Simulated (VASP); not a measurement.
# Si (P6/mmm) in VASP: notebook

Runs on Si. Level: PBEsol. Tasks: single point, relaxation of cell and atoms.

All numbers are computed with VASP 6.6.1; they aren't measurements. Logs are shortened: lines on timing, memory, paths and dates and some standing lists are left out, and cuts for length are marked.

## 1. The cell of the first run

Symmetry: P6/mmm, No. 191, hexagonal system. The conventional cell has a = 2.209 Å, b = 2.209 Å, c = 2.132 Å, α = 90.00°, β = 90.00°, γ = 120.00°. Si (site symmetry 6/mmm) has 8 Si at 2.13 to 2.21 Å within 2.8 Å.

## 2. Single point, PBEsol

Input file INCAR:

```
SYSTEM = Si
PREC = Accurate
ENCUT = 520
EDIFF = 1E-6
ISMEAR = -1
SIGMA = 0.1
LREAL = .FALSE.
LASPH = .TRUE.
NELM = 80
ALGO = Normal
ISIF = 2
LWAVE = .FALSE.
LCHARG = .FALSE.
GGA = PS
NBANDS = 8
```

Input file KPOINTS:

```
Automatic mesh
0
G
  19 19 18
  0 0 0
```

Input file POSCAR:

```
Si
1.0
    2.2093035585      0.0000000000      0.0000000000
   -1.1046517792      1.9133130063      0.0000000000
    0.0000000000      0.0000000000      2.1317943256
Si
1
Direct
    0.0000000000      0.0000000000      0.0000000000
```

Potentials or basis: VASP PAW PBE potentials, release 64 (Si).

Command:

```bash
> cat potpaw_PBE.64/Si/POTCAR > POTCAR
> mpirun -np 1 vasp_std > vasp.out
```

OUTCAR:

```text
SYSTEM = Si
   PREC = Accurate
   ENCUT = 520
   EDIFF = 1E-6
   ISMEAR = -1
   LREAL = .FALSE.
   LASPH = .TRUE.
   NELM = 80
   ISIF = 2
   GGA = PS

 ion  position               nearest neighbor table
   1  0.000  0.000  0.000-

  LATTYP: Found a hexagonal cell.
 ALAT       =     2.2093035585
 C/A-ratio  =     0.9649168931

  Lattice vectors:

 A1 = (   2.2093035585,   0.0000000000,   0.0000000000)
 A2 = (  -1.1046517792,   1.9133130063,   0.0000000000)
 A3 = (   0.0000000000,   0.0000000000,   2.1317943256)

Analysis of symmetry for initial positions (statically):
=====================================================================
 Subroutine PRICEL returns:
 Original cell was already a primitive cell.

 Routine SETGRP: Setting up the symmetry group for a
 hexagonal supercell.

 Subroutine GETGRP returns: Found 24 space group operations
 (whereof 24 operations were pure point group operations)
 out of a pool of 24 trial point group operations.

The static configuration has the point symmetry D_6h.

Analysis of symmetry for dynamics (positions and initial velocities):
=====================================================================
 Subroutine PRICEL returns:
 Original cell was already a primitive cell.

 Routine SETGRP: Setting up the symmetry group for a
 hexagonal supercell.

 Subroutine GETGRP returns: Found 24 space group operations
 (whereof 24 operations were pure point group operations)
 out of a pool of 24 trial point group operations.

The dynamic configuration has the point symmetry D_6h.

 Subroutine INISYM returns: Found 24 space group operations
 (whereof 24 operations are pure point group operations),
 and found     1 'primitive' translations

----------------------------------------------------------------------------------------

                                     Primitive cell

  volume of cell :       9.0113

  direct lattice vectors                    reciprocal lattice vectors
     2.209303558  0.000000000  0.000000000     0.452631326  0.261326818  0.000000000
    -1.104651779  1.913313006  0.000000000     0.000000000  0.522653636  0.000000000
     0.000000000  0.000000000  2.131794326     0.000000000  0.000000000  0.469088405

  length of vectors
     2.209303558  2.209303558  2.131794326     0.522653636  0.522653636  0.469088405

  position of ions in fractional coordinates (direct lattice)
     0.000000000  0.000000000  0.000000000

  ion indices of the primitive-cell ions
   primitive index   ion index
                 1           1

----------------------------------------------------------------------------------------

 KPOINTS: Automatic mesh

Automatic generation of k-mesh.
 Grid dimensions read from file:
 generate k-points for:   19   19   18

 Generating k-lattice:

  Cartesian coordinates                     Fractional coordinates (reciprocal lattice)
     0.023822701  0.013754043  0.000000000     0.052631579  0.000000000  0.000000000
     0.000000000  0.027508086  0.000000000     0.000000000  0.052631579  0.000000000
     0.000000000  0.000000000  0.026060467     0.000000000  0.000000000  0.055555556

  Length of vectors
     0.027508086  0.027508086  0.026060467

  Shift w.r.t. Gamma in fractional coordinates (k-lattice)
     0.000000000  0.000000000  0.000000000

 Subroutine IBZKPT returns following result:
 ===========================================

 Found    400 irreducible k-points:

 Following reciprocal coordinates:
            Coordinates               Weight
  0.000000  0.000000  0.000000      1.000000
  0.052632 -0.000000  0.000000      6.000000
  0.105263 -0.000000  0.000000      6.000000
  0.157895 -0.000000  0.000000      6.000000
  0.210526 -0.000000  0.000000      6.000000
  0.263158 -0.000000  0.000000      6.000000
[... 16 lines left out ...]
  0.263158  0.105263  0.000000     12.000000
  0.315789  0.105263  0.000000     12.000000
 [... further k-points ...]
   k-points           NKPTS =    400   k-points in BZ     NKDIM =    400   number of bands    NBANDS=      8
   number of dos      NEDOS =    301   number of ions     NIONS =      1
   total plane-waves  NPLWV =   4096
   dimension x,y,z NGX =    16 NGY =   16 NGZ =   16
   dimension x,y,z NGXF=    32 NGYF=   32 NGZF=   32
   ions per type =               1
   NGX,Y,Z   is equivalent  to a cutoff of  12.04, 12.04, 12.48 a.u.
   NGXF,Y,Z  is equivalent  to a cutoff of  24.08, 24.08, 24.95 a.u.
 SYSTEM =  Si
   PREC   = accura    normal or accurate (medium, high low for compatibility)
   ISTART =      0    job   : 0-new  1-cont  2-samecut
   ICHARG =      2    charge: 1-file 2-atom 10-const
   ISPIN  =      1    spin polarized calculation?
   LNONCOLLINEAR =      F non collinear calculations
   LSORBIT =      F    spin-orbit coupling
   LASPH  =      T    aspherical Exc in radial PAW
   ENCUT  =  520.0 eV  38.22 Ry    6.18 a.u.   4.11  4.11  3.96*2*pi/ulx,y,z
   NELM   =     80;   NELMIN=  2; NELMDL= -5     # of ELM steps
   EDIFF  = 0.1E-05   stopping-criterion for ELM
   LREAL  =      F    real-space projection
   EDIFFG = 0.1E-04   stopping-criterion for IOM
   NSW    =      0    number of steps for IOM
   IBRION =     -1    ionic relax: 0-MD 1-quasi-New 2-CG
   NFREE  =      0    steps in history (QN), initial steepest desc. (CG)
   ISIF   =      2    stress and relaxation
   ISYM   =      2    0-nonsym 1-usesym 2-fastsym
   POTIM  = 0.5000    time-step for ionic-motion
   TEBEG  =    0.0;   TEEND  =   0.0 temperature during run
   PSTRESS=    0.0 pullay stress
   NELECT =       4.0000    total number of electrons
   NUPDOWN=      -1.0000    fix difference up-down
   EMIN   =  10.00;   EMAX   =-10.00  energy-range for DOS
   EFERMI =   0.00;   METHOD = LEGACY
   ISMEAR =    -1;   SIGMA  =   0.10  broadening in eV -4-tet -1-fermi 0-gaus
   EFERMI_NEDOS =   21; number of points for ismear=-14 and -15
   IALGO  =     38    algorithm
   IMIX   =      4    mixing-type and parameters
     AMIX     =   0.40;   BMIX     =  1.00
     AMIX_MAG =   1.60;   BMIX_MAG =  1.00
  volume/ion in A,a.u.               =       9.01        60.81
  Fermi-wavevector in a.u.,A,eV,Ry     =   1.248818  2.359924 21.218927  1.559547
  Thomas-Fermi vector in A             =   2.382887
   LORBIT       =      0    0 simple, 1 ext, 2 COOP (PROOUT), +10 PAW based schemes
   GGA     = PS    functional components
   LHFCALC =     F    Hartree Fock is set to
   AEXX    =    0.0000 exact exchange contribution
   IVDW    =     0    specifies the selected vdW correction
   LEPSILON=     F    determine dielectric tensor
   LRPA    =     F    only Hartree local field effects (RPA)
 non-spin polarized calculation
  energy-cutoff  :      520.00
  volume of cell :        9.01
 maximum number of plane-waves:       255
   NGX =  9   NGY =  9   NGZ =  7

 number of electron       4.0000000 magnetization

 Free energy of the ion-electron system (eV)
  ---------------------------------------------------
  ext. energy  EPLUGINS =         0.00000000
  ---------------------------------------------------
  free energy    TOTEN  =        -3.64734109 eV

  energy without entropy =       -3.63656755  energy(sigma->0) =       -3.64195432

 E-fermi :  17.2057     XC(G=0): -13.2115

 val. band max:       17.1972790117   @ k =   0.3684   0.1053   0.3889
 cond. band min:      17.2358677258   @ k =   0.4211  -0.0000   0.4444
 fundamental gap:      0.0385887140
 Fermi energy:        17.2057271117

 k-point     1 :       0.0000    0.0000    0.0000
  band No.  band energies     occupation
      1      -1.9496      2.00000
      2      24.6959      0.00000
      3      28.2384      0.00000
      4      32.0988      0.00000
      5      32.0988      0.00000
      6      34.9415      0.00000
      7      34.9415      0.00000
      8      38.7584      0.00000

 k-point     2 :       0.0526   -0.0000    0.0000
  band No.  band energies     occupation
      1      -1.8403      2.00000
      2      24.6312      0.00000
      3      28.3217      0.00000
      4      30.5062      0.00000
      5      31.4434      0.00000
      6      35.2535      0.00000
      7      35.7766      0.00000
      8      40.1055      0.00000

 k-point     3 :       0.1053   -0.0000    0.0000
  band No.  band energies     occupation
      1      -1.5128      2.00000
      2      24.2969      0.00000
      3      27.9920      0.00000
      4      28.5715      0.00000
      5      30.3122      0.00000
      6      35.2197      0.00000
      7      37.4453      0.00000
      8      43.0188      0.00000

 k-point     4 :       0.1579   -0.0000    0.0000
  band No.  band energies     occupation
      1      -0.9689      2.00000
      2      23.0489      0.00000
      3      26.2423      0.00000
      4      28.9884      0.00000
      5      29.2154      0.00000
      6      35.0678      0.00000
      7      39.4335      0.00000
      8      46.0990      0.00000

 k-point     5 :       0.2105   -0.0000    0.0000
  band No.  band energies     occupation
      1      -0.2114      2.00000
      2      20.7066      0.00000
      3      25.5973      0.00000
      4      28.2482      0.00000
      5      29.5728      0.00000
      6      35.0939      0.00000
      7      41.6371      0.00000
      8      47.1324      0.00000

 k-point     6 :       0.2632   -0.0000    0.0000
  band No.  band energies     occupation
      1       0.7557      2.00000
      2      18.0953      0.00027
      3      25.2763      0.00000
      4      27.4340      0.00000
      5      30.3243      0.00000
      6      35.4351      0.00000
      7      44.0157      0.00000
      8      44.9832      0.00000

 k-point     7 :       0.3158   -0.0000    0.0000
  band No.  band energies     occupation
      1       1.9272      2.00000
      2      15.5307      2.00000
      3      25.0083      0.00000
      4      26.7801      0.00000
      5      31.2401      0.00000
      6      36.1334      0.00000
      7      42.8551      0.00000
      8      46.5282      0.00000

 k-point     8 :       0.3684   -0.0000    0.0000
  band No.  band energies     occupation
      1       3.2954      2.00000
      2      13.0952      2.00000
      3      24.7698      0.00000
      4      26.2890      0.00000
      5      32.3102      0.00000
      6      37.1704      0.00000
      7      40.8292      0.00000
      8      46.1522      0.00000

 k-point     9 :       0.4211   -0.0000    0.0000
  band No.  band energies     occupation
      1       4.8446      2.00000
      2      10.8275      2.00000
      3      24.5871      0.00000
      4      25.9615      0.00000
      5      33.4973      0.00000
      6      38.4894      0.00000
      7      38.9854      0.00000
      8      44.1853      0.00000

 k-point    10 :       0.4737   -0.0000    0.0000
  band No.  band energies     occupation
      1       6.4903      2.00000
      2       8.8211      2.00000
      3      24.4880      0.00000
      4      25.7978      0.00000
      5      34.6031      0.00000
      6      37.5460      0.00000
      7      39.9208      0.00000
      8      42.3986      0.00000
[... 78 lines left out ...]
 k-point    18 :       0.4211    0.0526    0.0000
  band No.  band energies     occupation
      1       5.7482      2.00000
      2       9.8491      2.00000
      3      22.6512      0.00000
      4      27.7569      0.00000
      5      34.1645      0.00000
      6      38.2344      0.00000
      7      39.3172      0.00000
      8      43.3133      0.00000

 k-point    19 :       0.4737    0.0526    0.0000
  band No.  band energies     occupation
      1       7.0698      2.00000
      2       8.3473      2.00000
      3      22.5767      0.00000
      4      27.7085      0.00000
      5      34.9115      0.00000
      6      37.3201      0.00000
      7      40.3733      0.00000
      8      42.0742      0.00000

 k-point    20 :       0.1053    0.1053    0.0000
  band No.  band energies     occupation
      1      -0.6437      2.00000
      2      23.0687      0.00000
      3      23.9152      0.00000
      4      29.2392      0.00000
      5      29.5842      0.00000
      6      36.6503      0.00000
      7      38.3416      0.00000
      8      48.5900      0.00000

 k-point    21 :       0.1579    0.1053    0.0000
  band No.  band energies     occupation
      1       0.1118      2.00000
      2      20.9823      0.00000
      3      22.5942      0.00000
      4      29.6792      0.00000
      5      29.8246      0.00000
      6      36.7549      0.00000
      7      39.8931      0.00000
      8      47.1463      0.00000

 k-point    22 :       0.2105    0.1053    0.0000
  band No.  band energies     occupation
      1       1.0764      2.00000
      2      18.3557      0.00002
      3      21.8520      0.00000
      4      29.8791      0.00000
      5      30.5781      0.00000
      6      36.7701      0.00000
      7      41.9805      0.00000
      8      45.1521      0.00000

 k-point    23 :       0.2632    0.1053    0.0000
  band No.  band energies     occupation
      1       2.2447      2.00000
      2      15.7984      2.00000
      3      21.2297      0.00000
      4      30.0523      0.00000
      5      31.4972      0.00000
      6      37.1043      0.00000
      7      43.0726      0.00000
      8      44.1715      0.00000

 k-point    24 :       0.3158    0.1053    0.0000
  band No.  band energies     occupation
      1       3.6089      2.00000
      2      13.3742      2.00000
      3      20.7424      0.00000
      4      30.1407      0.00000
      5      32.5734      0.00000
      6      37.8512      0.00000
      7      41.0572      0.00000
      8      45.5883      0.00000

 [... further k-points ...]
[... 5 lines left out ...]
  --------------------------------------------------------------------------------------
  -------------------------------------------------------------------------------------
  Total        9.0403677      9.0403677      9.0633890      0.0000000      0.0000000      0.0000000
  in kB     1607.3481760   1607.3481759   1611.4412847      0.0000000      0.0000000      0.0000000
  external PRESSURE =    1608.7125455 kB  Pullay stress =       0.0000000 kB

 VOLUME and BASIS-vectors are now :
 -----------------------------------------------------------------------------
  energy-cutoff  :      520.00
  volume of cell :        9.01
      direct lattice vectors                 reciprocal lattice vectors
     2.209303558  0.000000000  0.000000000     0.452631326  0.261326818  0.000000000
    -1.104651779  1.913313006  0.000000000     0.000000000  0.522653636  0.000000000
     0.000000000  0.000000000  2.131794326     0.000000000  0.000000000  0.469088405

 POSITION                                       TOTAL-FORCE (eV/Angst)
 -----------------------------------------------------------------------------------
      0.00000      0.00000      0.00000         0.000000      0.000000      0.000000
 -----------------------------------------------------------------------------------
    total drift:                               -0.000000      0.000000     -0.000000

  FREE ENERGIE OF THE ION-ELECTRON SYSTEM (eV)
  ---------------------------------------------------
  free  energy   TOTEN  =        -3.6473410933 eV

  energy  without entropy=       -3.6365675511  energy(sigma->0) =       -3.64195432
```

Wall time 13 s (1 thread of Intel Xeon 8259CL, shared host); peak memory 0.13 GiB.

What came out:

```
Free energy            : -3.6473 eV
Pressure               : 160.9 GPa
Band gap on the k mesh : zero (band 2 reaches 24.70 eV, above the bottom of band 3 at 12.57 eV)
```

Stress tensor (GPa, compression positive):
```
160.73   0.00   0.00
  0.00 160.73   0.00
  0.00   0.00 161.14
```

Levels at points of the mesh, in eV from the Fermi level:
```tsv
k point	band 1	band 2	band 3	band 4	band 5	band 6
(0.00, 0.00, 0.00)	-19.16	7.49	11.03	14.89	14.89	17.74
(0.00, 0.00, 0.50)	-11.74	-11.14	18.68	18.68	21.33	21.33
```

Caveat: the PAW data sets were made with another functional, which shifts forces and pressure a little.

[end of part 1 of 2]
